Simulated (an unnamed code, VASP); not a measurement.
# Cross-check of Ni4F (F/Ni(100)) between VASP and the unnamed code

Wanted: the spread between two codes on one cell, functional and k mesh. Of the first pair: The structure shown is the start of the unnamed-code relaxation below; VASP solves that cell, so the two are compared at the walk's first step.

Main program and level: unnamed code; plane waves, with VASP 6.6.1 beside it; PBE.

## 1. The starting structure

The cell holds 5 atoms: 4 Ni and 1 F. Its edges and angles: a = 2.489 Å, b = 2.489 Å, c = 23.850 Å, α = 90.0°, β = 90.0°, γ = 90.0°. Vacuum lies along c.

## 2. The unnamed code: relaxation, PBE

The unnamed code runs on its default PAW (the set named soft_2) files.

The two programs are compared at the cell with which this relaxation starts, whose forces are those of its first step.

input.yaml

```yaml
crystal:
  lattice:
    - [2.4890158698, 0.0, 0.0]
    - [0.0, 2.4890158698, 0.0]
    - [0.0, 0.0, 23.8504504365]
  atoms:
    - { symbol: Ni, position: [0.5, 0.5, 0.3773513638], spin: 0.76 }
    - { symbol: Ni, position: [0.0, 0.0, 0.4511445194], spin: 0.69 }
    - { symbol: Ni, position: [0.5, 0.5, 0.5258663353], spin: 0.7 }
    - { symbol: Ni, position: [0.0, 0.0, 0.5968701365], spin: 0.76 }
    - { symbol: F, position: [0.5, 0.5, 0.6226486362] }
magnetization:
  spin_polarized: true
kpoints:
  mp_grid: { grid: [12, 12, 1] }
hamiltonian:
  xc: pbe
scf:
  occupations: { method: fermi_dirac, width: 0.1 }
  convergence: { dr2_threshold: 1.0e-08 }
efield:
  axis: 3
  dipole_correction: true
  ramp_position: 0.97
  ramp_width: 0.06
relax:
  f_tol: 0.02
  max_steps: 60
  constraints: [{ sites: [0, 1] }]
output:
  write_potential: true
  write_density: true
  volumetric_format: npy
```

Started as:

```sh
dft run input.yaml --threads 4 --pin off --max-ram 16384MiB --backend cpu --events-out ev --progress --plain --runs-dir out
```

Numbers of over 12 decimals in the logs are rounded to 6 here.

Output:

```text
Engine: dft, aarch64-unknown-linux-gnu
Pseudopotentials: kind: paw
Pseudopotential: Ni, paw, valence charge 18, recommended cutoff 420 eV (normal), Ni.paw
Pseudopotential: F, paw, valence charge 7, recommended cutoff 420 eV (normal), F.paw
Functional definition: PBE
  parameter kappa = 0.804
  parameter beta = 0.066725
  exchange = pbe_x(kappa = kappa, mu = beta*pi^2/3)
  correlation = pbe_c(beta = beta)
Crystal: 5 atoms, lattice volume = 147.758 Å³
Basis set: ecut = 420 eV, 2847 PW (Γ), exchange–correlation on 36×36×320 points (8 copies of the dense FFT grid, shifted against one another)
Bands: 50, of which v1, the nominal top of the filled ones, is band 40 counted from 1 (39 counted from 0)
Symmetry: 8 space group operations
k-points: 28 of 144
Non-local potential: Ni, projectors of the file, l = 0: 3, l = 1: 2, l = 2: 3, l = 3: 1
Non-local potential: F, projectors of the file, l = 0: 2, l = 1: 2, l = 2: 1
PAW form: soft (Blöchl's): semilocal exchange-correlation on the pseudo side does not see the compensation charge
PAW one-centre angular grid: Ni, 590 points (default); XC on 64 Gauss nodes
PAW one-centre angular grid: F, 110 points (default); XC on 64 Gauss nodes
Initial density: superposition of atomic densities (neutral atoms: chi_scale 0, normalization atom)
Starting moments: Σ|m| = 2.91 μB on 4 of 5 sites
Initial wavefunctions: pseudopotential atomic-orbital guess
Functional: x = pbe(κ = 0.804, μ = 0.219515), c = pbe(β = 0.066725)
SCF iter   1: F=—  HF=-24158.396217 eV  |F-HF|=—  |Δ(HF+E_count)|=         —  Δρ=3.53e-2 (↑2.37e-2 ↓3.53e-2)  dr2=8.15e0  dr2_m=6.02e-1  M=3.303 μB ∫|m|=3.419 μB  β_m=1.00  ethr=3.10e-3  p=-0.000 e·Å  D=-5.16e-7 V/Å  ΔV_dip=0.00 eV  dr2_dipole=8.11e-1  V_vac-E_F(+/−)=6.86/6.86 eV  ⟨swp⟩=10.3  Hψ=14465  notcnv=0  defer=52
Mixer restart at iter 1: flushing history
efield: sawtooth ramp at fractional position 0.9700 (set: `efield.ramp_position`, or a place that a band, a saddle search or an elastic batch's reference lends), width 0.0600; the density the first Hamiltonian is built on has a dipole p = -0.000 e·Å; the dipole correction subtracts the counter field D = -5.16e-7 V/Å, which shifts the + side's vacuum level by +0.00 eV against the − side's; the planar-averaged density in the ramp window peaks in size at 1.4e-5 e/Å³
preconditioner: auto → LDOS  [metal: Δε(μ)=0.002 eV  Ē_g=9.782 eV  σ=0.100 eV  W_gap=0.00  n_scr=18 (ndim 8)  ℏωp=20.9 eV  f_vac=0.630  D(μ)=9.28/eV (n_scr^D=92)]
spin=Collinear: LDOS preconditioning applied to the charge; magnetization (m = ρ↑ − ρ↓) channel mixes plain (no charge-response kernel on spin).
SCF iter   2: F=—  HF=-24159.210504 eV  |F-HF|=—  |Δ(HF+E_count)|=   8.14e-1  Δρ=1.98e-2 (↑1.84e-2 ↓1.98e-2)  dr2=2.69e0  dr2_m=3.85e-2  M=3.381 μB ∫|m|=3.593 μB  β_m=0.35  ethr=3.10e-3  p=0.038 e·Å  D=4.60e-2 V/Å  ΔV_dip=-1.10 eV  dr2_dipole=3.31e-1  V_vac-E_F(+/−)=4.97/6.06 eV  ⟨swp⟩=3.3  Hψ=5188  notcnv=0  defer=102
density mixer auto → msr1: a metal under ldos (density of states about μ 3.85 of a free-electron gas's, 18 screened modes)
SCF iter   3: F=—  HF=-24161.567719 eV  |F-HF|=—  |Δ(HF+E_count)|=    2.36e0  Δρ=9.10e-3 (↑9.10e-3 ↓7.72e-3)  dr2=4.49e-1  dr2_m=7.16e-3  M=3.413 μB ∫|m|=3.679 μB  β_m=0.40  ethr=3.10e-3  p=0.060 e·Å  D=7.36e-2 V/Å  ΔV_dip=-1.75 eV  dr2_dipole=5.13e-2  V_vac-E_F(+/−)=3.76/5.52 eV  ⟨swp⟩=2.8  Hψ=4650  notcnv=0  defer=133
SCF iter   4: F=—  HF=-24162.678539 eV  |F-HF|=—  |Δ(HF+E_count)|=    1.11e0  Δρ=7.65e-3 (↑7.65e-3 ↓7.62e-3)  dr2=1.57e-1  dr2_m=2.73e-2  M=3.343 μB ∫|m|=3.645 μB  β_m=0.55  ethr=5.68e-4  p=0.063 e·Å  D=7.68e-2 V/Å  ΔV_dip=-1.83 eV  dr2_dipole=5.36e-4  V_vac-E_F(+/−)=3.43/5.26 eV  ⟨swp⟩=2.3  Hψ=4014  notcnv=0  defer=138
SCF iter   5: F=—  HF=-24163.163976 eV  |F-HF|=—  |Δ(HF+E_count)|=         —  Δρ=3.91e-3 (↑2.47e-3 ↓3.91e-3)  dr2=3.26e-2  dr2_m=4.95e-3  M=3.266 μB ∫|m|=3.564 μB  β_m=0.55  ethr=1.99e-4  p=0.054 e·Å  D=6.67e-2 V/Å  ΔV_dip=-1.59 eV  dr2_dipole=4.01e-3  V_vac-E_F(+/−)=3.51/5.10 eV  ⟨swp⟩=2.5  Hψ=5771  notcnv=0  defer=138
SCF iter   6: F=—  HF=-24163.207381 eV  |F-HF|=—  |Δ(HF+E_count)|=   4.34e-2  Δρ=2.87e-3 (↑1.70e-3 ↓2.87e-3)  dr2=1.61e-2  dr2_m=2.62e-3  M=3.230 μB ∫|m|=3.531 μB  β_m=0.77  ethr=4.13e-5  p=0.051 e·Å  D=6.19e-2 V/Å  ΔV_dip=-1.48 eV  dr2_dipole=1.69e-3  V_vac-E_F(+/−)=3.59/5.06 eV  ⟨swp⟩=2.0  Hψ=4395  notcnv=0  defer=137
SCF iter   7: F=—  HF=-24163.230568 eV  |F-HF|=—  |Δ(HF+E_count)|=   2.32e-2  Δρ=2.71e-3 (↑1.67e-3 ↓2.71e-3)  dr2=1.61e-2  dr2_m=1.07e-3  M=3.218 μB ∫|m|=3.525 μB  β_m=0.64  ethr=2.04e-5  p=0.046 e·Å  D=5.67e-2 V/Å  ΔV_dip=-1.35 eV  dr2_dipole=2.11e-4  V_vac-E_F(+/−)=3.59/4.94 eV  ⟨swp⟩=2.4  Hψ=5754  notcnv=0  defer=137
[...]
SCF iter   8: F=—  HF=-24165.110156 eV  |F-HF|=—  |Δ(HF+E_count)|=   2.08e-6  Δρ=4.08e-5 (↑2.63e-5 ↓4.08e-5)  dr2=3.45e-6  dr2_m=1.49e-7  M=3.316 μB ∫|m|=3.690 μB  β_m=0.80  ethr=1.44e-9  p=-0.094 e·Å  D=-1.15e-1 V/Å  ΔV_dip=2.75 eV  dr2_dipole=6.80e-9  V_vac-E_F(+/−)=7.66/4.91 eV  ⟨swp⟩=3.0  Hψ=6093  notcnv=0  defer=147
SCF iter   9: F=—  HF=-24165.110155 eV  |F-HF|=—  |Δ(HF+E_count)|=   8.36e-7  Δρ=1.04e-5 (↑1.04e-5 ↓1.02e-5)  dr2=3.70e-7  dr2_m=2.41e-8  M=3.316 μB ∫|m|=3.690 μB  β_m=0.69  ethr=1.44e-9  p=-0.094 e·Å  D=-1.15e-1 V/Å  ΔV_dip=2.75 eV  dr2_dipole=5.11e-8  V_vac-E_F(+/−)=7.66/4.91 eV  ⟨swp⟩=2.2  Hψ=5127  notcnv=0  defer=147
SCF iter  10: F=—  HF=-24165.110155 eV  |F-HF|=—  |Δ(HF+E_count)|=   1.91e-8  Δρ=4.80e-6 (↑3.51e-6 ↓4.80e-6)  dr2=1.27e-7  dr2_m=5.11e-9  M=3.316 μB ∫|m|=3.690 μB  β_m=0.61  ethr=4.68e-10  p=-0.094 e·Å  D=-1.15e-1 V/Å  ΔV_dip=2.75 eV  dr2_dipole=2.52e-8  V_vac-E_F(+/−)=7.66/4.91 eV  ⟨swp⟩=2.6  Hψ=5230  notcnv=0  defer=147
SCF iter  11: F=—  HF=-24165.110155 eV  |F-HF|=—  |Δ(HF+E_count)|=   5.36e-9  Δρ=2.18e-6 (↑1.61e-6 ↓2.18e-6)  dr2=8.99e-9  dr2_m=1.90e-9  M=3.316 μB ∫|m|=3.690 μB  β_m=0.64  ethr=1.61e-10  p=-0.094 e·Å  D=-1.15e-1 V/Å  ΔV_dip=2.75 eV  dr2_dipole=6.59e-10  V_vac-E_F(+/−)=7.66/4.91 eV  ⟨swp⟩=2.3  Hψ=4088  notcnv=0  defer=147
SCF iter  12: F=—  HF=-24165.110155 eV  |F-HF|=—  |Δ(HF+E_count)|=   2.47e-8  Δρ=7.99e-7 (↑5.78e-7 ↓7.99e-7)  dr2=1.62e-9  dr2_m=3.37e-10  M=3.316 μB ∫|m|=3.690 μB  β_m=0.69  ethr=1.14e-11  p=-0.094 e·Å  D=-1.15e-1 V/Å  ΔV_dip=2.75 eV  dr2_dipole=3.83e-10  V_vac-E_F(+/−)=7.66/4.91 eV  ⟨swp⟩=2.8  Hψ=5310  notcnv=0  defer=147
SCF iter  13: F=-24165.110155 eV  HF=-24165.110155 eV  |F-HF|=1.16e-9  |Δ(HF+E_count)|=   1.68e-9  Δρ=1.08e-6 (↑3.12e-7 ↓1.08e-6)  dr2=1.82e-9  dr2_m=6.13e-10  M=3.316 μB ∫|m|=3.690 μB  ethr=2.05e-12  p=-0.094 e·Å  D=-1.15e-1 V/Å  ΔV_dip=2.75 eV  dr2_dipole=3.77e-11  V_vac-E_F(+/−)=7.66/4.91 eV  ⟨swp⟩=6.8  Hψ=17612  notcnv=0
SCF 6 converged in 13 iterations: F = -24165.110155 eV  dr2 = 1.82e-9
relax step   6: F+E_penalty+E_count = -24165.11015479 eV  Δ(F+E_penalty+E_count) = -4.305e-3 eV  max|allowed force component| = 1.106e-2 eV/Å  Δτ_max = 0.0537 Å  (13 SCF iters, accepted)
NSCF: frozen V_eff on 28 k-points
the search or the solves at the SCF's close seem to have found levels that the self-consistency loop had missed (the run counts 1). By its estimate they hold under 1e-12 electrons; where the run keeps them, the occupations were computed again with them
WARN: The output density's exchange-correlation potential varies sharply where the density is thin. Do not read a vacuum level from v_tot or v_xc, or from such a field of the output density. On a cell that repeats whose density bears no net charge and no dipole along the vacuum's axis use v_es (v_loc + v_h of the components); under efield.dipole_correction with no amplitude use v_es + v_field, which holds any externa [...]
SCF converged after 13 iterations
Magnetization: 3.3163 μB (41.1582 up, 37.8418 down)
Absolute magnetization: 3.6929 μB (∫|ρ↑−ρ↓|, with the PAW one-centre terms)
Spin contamination: 0.0436 ħ² per cell (⟨S²⟩ above its minimum at these occupations)
Per-site moments (μB) at R_I (Å): [(0.766178, 1.026719), (0.670193, 1.026719), (0.771966, 1.026719), (1.132261, 0.881466), (0.118717, 0.881466)]
Free energy (F): -24165.110155 eV
Harris-Foulkes:  -24165.110155 eV  (|F-HF|=1.16e-9)
Internal energy: -24164.849620 eV  (E = F + TS)
E sigma→0 (E₀):  -24164.979887 eV
Entropy (-TS):   -0.260535 eV (-52.107 meV/atom)
Fermi energy:    1.586416 eV
Dipole field:    D = -0.115128 V/Å  (p = -0.094010 e·Å, saw-weighted, corrected)
Work function:   Φ+ = 7.6597 eV   Φ− = 4.9138 eV
Levels:          The Fermi level and band energies are counted from a zero that moves with the ramp; work functions are not
--- Per-component energies (eV) ---
  E_band       = -2383.617554
  E_kinetic    = 1330.111785
  E_local      = -181704.680828  (includes V_loc(G=0)·N_el)
  E_nonlocal   = 2625.397473
  E_hartree    = 89038.059221
  E_xc         = -415.122922
  E_vxc        = -534.449417  (∫ρ·V_xc dr)
  E_paw        = -6724.992377  (= ΣΔE_a)
  E_vpaw       = -2176.758922  (= ΣTr[D̂ρ^β])
  E_aug_tail   = 0.003990  (compensation charges beyond the density's cutoff)
  E_efield     = 0.005412  (sawtooth field / dipole correction)
  E_vefield    = 0.633264  (∫n·V_field dr)
  E_ewald      = 71686.368626
  E_smearing   = -0.260535  (= −TS)
  E_closure    = -0.000000  (closes the sum)
  Σ components = -24165.110155   (vs F -24165.110155, Δ=0.00e0)
--- Forces (eV/Å), atoms counted from 1 ---
  atom   1  Ni    -0.00000000     0.00000000     0.32941489
  atom   2  Ni    -0.00000000     0.00000000    -0.32419004
  atom   3  Ni     0.00000000     0.00000000    -0.00215580
  atom   4  Ni    -0.00000000     0.00000000    -0.01105928
  atom   5  F      0.00000000     0.00000000     0.00797564
  max |Σ_I F_I| component: 1.46e-5 eV/Å
--- Band table (eV; the first three rows and the last of 56) ---
  k-point 0 ↑: bands = [... 36 lower, 0.4527, 0.5385, 0.5385, 0.7057, 0.9585, 0.9585, 0.9791, 2.5938, ... 6 higher]
  k-point 1 ↑: bands = [... 36 lower, 0.4211, 0.4783, 0.5762, 0.7279, 0.9291, 0.9531, 0.9794, 3.0183, ... 6 higher]
  k-point 2 ↑: bands = [... 36 lower, 0.2446, 0.3763, 0.5001, 0.6902, 0.8772, 0.9782, 1.5346, 3.9116, ... 6 higher]
  k-point 27 ↓: bands = [... 36 lower, 1.9678, 1.9799, 1.9840, 2.2662, 5.3894, 5.3894, 8.0643, 8.0643, ... 6 higher]
--- Relaxed structure (6 steps of the walk, 6 accepted, 0 SCFs on fresh bases) ---
  F+E_penalty+E_count = -24165.11015479 eV   max|allowed force component| = 1.106e-2 eV/Å
  atoms:
    - { symbol: Ni, position: [0.5, 0.5, 0.377351] }
    - { symbol: Ni, position: [0.0, 0.0, 0.4511445194] }
    - { symbol: Ni, position: [0.5, 0.5, 0.525641] }
    - { symbol: Ni, position: [0, 0.0, 0.599861] }
    - { symbol: F, position: [0.5, 0.5, 0.650673] }
```

The job ended after 1.9 min (4 threads of Arm Neoverse V1, shared host; peak memory 0.66 GiB).

(Part 1 of 2 ends here.)

[Lines on the potential files, build, host, timing and source positions are cut from VASP's logs without a mark.]

[Logs are printed without paths, hosts, clocks, repeated set-up lines and the standing remarks that a program may print on its own settings, such as how far it seeks lower states.]

[Hosts, paths, dates, database ids (printed as entryN), source tags and the programs' standing remarks are cut or masked in the printed files.]

[VASP runs that did not converge can be left out without a line of their own.]
